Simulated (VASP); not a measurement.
A run of VASP 6.6.1:

The input INCAR:

```
SYSTEM = NaTeRh
PREC = Accurate
ENCUT = 520
EDIFF = 1E-7
ISMEAR = -1
SIGMA = 0.05
LREAL = .False.
LASPH = .True.
NELM = 60
ALGO = Normal
ISIF = 2
LWAVE = .False.
LCHARG = .False.
GGA = PE
NBANDS = 21
```

Contents of KPOINTS:

```
Automatic mesh
0
Gamma
  8 8 5
  0 0 0
```

Contents of POSCAR:

```
NaTeRh
1.0
    3.6453723400      0.0000000000      0.0000000000
   -1.8226861700      3.1569850600      0.0000000000
    0.0000000000      0.0000000000      5.0541131300
Na Te Rh
1 1 1
Direct
    0.3333333300      0.6666666700      0.2378226800
    0.0000000000      0.0000000000      0.0128676500
    0.6666666700      0.3333333300      0.7493096600
```

Potentials or basis: VASP PAW PBE potentials, release 64 (Na_pv, Te, Rh_pv).

Command:

```console
$ cat potpaw_PBE.64/Na_pv/POTCAR potpaw_PBE.64/Te/POTCAR potpaw_PBE.64/Rh_pv/POTCAR > POTCAR
$ mpirun -np 1 vasp_std > vasp.out
```

Hardware: 1 thread of Intel(R) Xeon(R) Platinum 8559C (Emerald Rapids), on a shared host.

Problem. How long does it take, and how much memory?

Solution. Run time: 51 s on 1 thread of Intel(R) Xeon(R) Platinum 8559C (Emerald Rapids), on a shared host, peak memory 0.2 GiB. Counts: scf iterations 14, k points 40.
